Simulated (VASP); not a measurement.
All values below come from PBEsol GGA, VASP's PBE PAW potentials (set 64) (plane waves; VASP 6.6.1).

Input for VASP

**POSCAR**
```
PtS
1
    3.4738315008     0.0000000000     0.0000000000
   -0.0000000000     3.4738315008     0.0000000000
    0.0000000000     0.0000000000     6.0634293834
Pt S
2 2
Direct
  0.5000000000   0.0000000000   0.5000000000
  0.0000000000   0.5000000000   0.0000000000
  0.0000000000   0.0000000000   0.7500000000
  0.0000000000   0.0000000000   0.2500000000
```

**INCAR**
```
! general
SYSTEM  = PtS
PREC    = Accurate
ENCUT   = 400   ! plane-wave cut-off (eV)
LREAL   = .False.   ! projection in real space or not
LASPH   = .True.   ! aspherical one-centre terms

! electronic loop
EDIFF   = 1E-6
NELM    = 100
ALGO    = Normal   ! blocked Davidson
LMAXMIX = 6   ! l cut-off of mixed one-centre charges

! smearing
ISMEAR  = 0   ! Gaussian
SIGMA   = 0.05   ! width (eV)

! functional
GGA     = PS

! ions
IBRION  = 2
NSW     = 60
ISIF    = 3   ! ions, shape and volume
EDIFFG  = -0.02   ! ionic stop

! output
LWAVE   = .False.
LCHARG  = .False.
```

KPOINTS:
```
kpoints
0
gamma
6 6 4
0 0 0
```

POTCAR, in this order: Pt S (PBE.64 set). Program: vasp_std.

What VASP printed:

File OSZICAR:
```
       N       E                     dE             d eps       ncg     rms          rms(c)
DAV:   1     0.153992102845E+03    0.15399E+03   -0.13476E+04  1208   0.119E+03
DAV:   2    -0.171110900751E+02   -0.17110E+03   -0.16177E+03  1428   0.252E+02
DAV:   3    -0.254450671547E+02   -0.83340E+01   -0.81662E+01  1428   0.567E+01
DAV:   4    -0.256126347950E+02   -0.16757E+00   -0.16733E+00  1372   0.877E+00
DAV:   5    -0.256171286748E+02   -0.44939E-02   -0.44926E-02  1456   0.132E+00    0.222E+01
DAV:   6    -0.246204058658E+02    0.99672E+00   -0.41167E+00  1252   0.169E+01    0.112E+01
DAV:   7    -0.245042488585E+02    0.11616E+00   -0.32279E-01  1268   0.504E+00    0.523E+00
DAV:   8    -0.244762402910E+02    0.28009E-01   -0.55701E-02  1468   0.180E+00    0.529E-01
DAV:   9    -0.244751965576E+02    0.10437E-02   -0.49130E-03  1340   0.551E-01    0.284E-01
DAV:  10    -0.244752296374E+02   -0.33080E-04   -0.94359E-04  1416   0.203E-01    0.563E-02
DAV:  11    -0.244752125909E+02    0.17046E-04   -0.39601E-05  1384   0.396E-02    0.312E-02
DAV:  12    -0.244752089371E+02    0.36538E-05   -0.26818E-05  1416   0.317E-02    0.818E-03
DAV:  13    -0.244752085354E+02    0.40166E-06   -0.11899E-06   760   0.913E-03
   1 F= -.24475209E+02 E0= -.24475209E+02  d E =-.244752E+02
       N       E                     dE             d eps       ncg     rms          rms(c)
DAV:   1    -0.244780770136E+02   -0.28681E-02   -0.60349E-02  1248   0.205E+00    0.410E-01
DAV:   2    -0.244753127934E+02    0.27642E-02   -0.94201E-03  1248   0.878E-01    0.155E-01
DAV:   3    -0.244751218488E+02    0.19094E-03   -0.29769E-04  1320   0.122E-01    0.810E-02
DAV:   4    -0.244750769726E+02    0.44876E-04   -0.23715E-04  1352   0.761E-02    0.454E-02
DAV:   5    -0.244750757363E+02    0.12363E-05   -0.17345E-05  1336   0.343E-02    0.263E-02
DAV:   6    -0.244750733972E+02    0.23391E-05   -0.50833E-06  1312   0.159E-02    0.377E-03
DAV:   7    -0.244750732243E+02    0.17294E-06   -0.75774E-07   692   0.569E-03
   2 F= -.24475073E+02 E0= -.24475073E+02  d E =0.135311E-03
       N       E                     dE             d eps       ncg     rms          rms(c)
DAV:   1    -0.244765293470E+02   -0.14559E-02   -0.25526E-02  1244   0.133E+00    0.268E-01
DAV:   2    -0.244753570708E+02    0.11723E-02   -0.39930E-03  1240   0.569E-01    0.997E-02
DAV:   3    -0.244752778616E+02    0.79209E-04   -0.12486E-04  1304   0.796E-02    0.514E-02
DAV:   4    -0.244752621110E+02    0.15751E-04   -0.98655E-05  1344   0.491E-02    0.293E-02
DAV:   5    -0.244752635306E+02   -0.14196E-05   -0.71913E-06  1296   0.220E-02    0.169E-02
DAV:   6    -0.244752650326E+02   -0.15019E-05   -0.20007E-06   792   0.103E-02    0.247E-03
DAV:   7    -0.244752649364E+02    0.96119E-07   -0.56072E-07   640   0.439E-03
   3 F= -.24475265E+02 E0= -.24475265E+02  d E =-.564010E-04
```

**OUTCAR**
```
------------------------ aborting loop because EDIFF is reached ----------------------------------------
  FORCE on cell =-STRESS in cart. coord.  units (eV):
  Direction    XX          YY          ZZ          XY          YZ          ZX
  --------------------------------------------------------------------------------------
  Total        0.0117125      0.0117125     -0.0154809      0.0000000      0.0000000      0.0000000
  in kB        0.2561499      0.2561499     -0.3385652      0.0000000      0.0000000      0.0000000
  external PRESSURE =       0.0579115 kB  Pullay stress =       0.0000000 kB
  volume of cell :       73.26
      direct lattice vectors                 reciprocal lattice vectors
     3.475184926  0.000000000  0.000000000     0.287754471  0.000000000  0.000000000
    -0.000000000  3.475184926  0.000000000    -0.000000000  0.287754471  0.000000000
     0.000000000  0.000000000  6.066097235     0.000000000  0.000000000  0.164850638
 POSITION                                       TOTAL-FORCE (eV/Angst)
 -----------------------------------------------------------------------------------
      1.73759      0.00000      3.03305        -0.000000     -0.000000     -0.000000
     -0.00000      1.73759      0.00000        -0.000000     -0.000000     -0.000000
      0.00000      0.00000      4.54957         0.000000      0.000000     -0.000000
      0.00000      0.00000      1.51652        -0.000000      0.000000      0.000000
 -----------------------------------------------------------------------------------
    total drift:                                0.000000      0.000000     -0.000000
  FREE ENERGIE OF THE ION-ELECTRON SYSTEM (eV)
  ---------------------------------------------------
  free  energy   TOTEN  =       -24.4752649364 eV

  energy  without entropy=      -24.4752649364  energy(sigma->0) =      -24.47526494

 reached required accuracy - stopping structural energy minimisation
```
(Selected blocks of OUTCAR.)

File CONTCAR:
```
PtS
   1.00000000000000
     3.4751849261692254    0.0000000000000000    0.0000000000000000
    -0.0000000000000000    3.4751849261692254    0.0000000000000000
     0.0000000000000000    0.0000000000000000    6.0660972352474856
  Pt              S
     2     2
Direct
     0.5000000000000000    0.0000000000000000    0.5000000000000000
     0.0000000000000000    0.5000000000000000    0.0000000000000000
     0.0000000000000000    0.0000000000000000    0.7500000000000000
     0.0000000000000000    0.0000000000000000    0.2500000000000000
```

The structure comes from a computed database's PtS entry (P4_2/mmc), a phase known from measurement. This run relaxes it. Symmetry was kept, so distortions that lower it aren't found. The start is the result of an earlier pass.
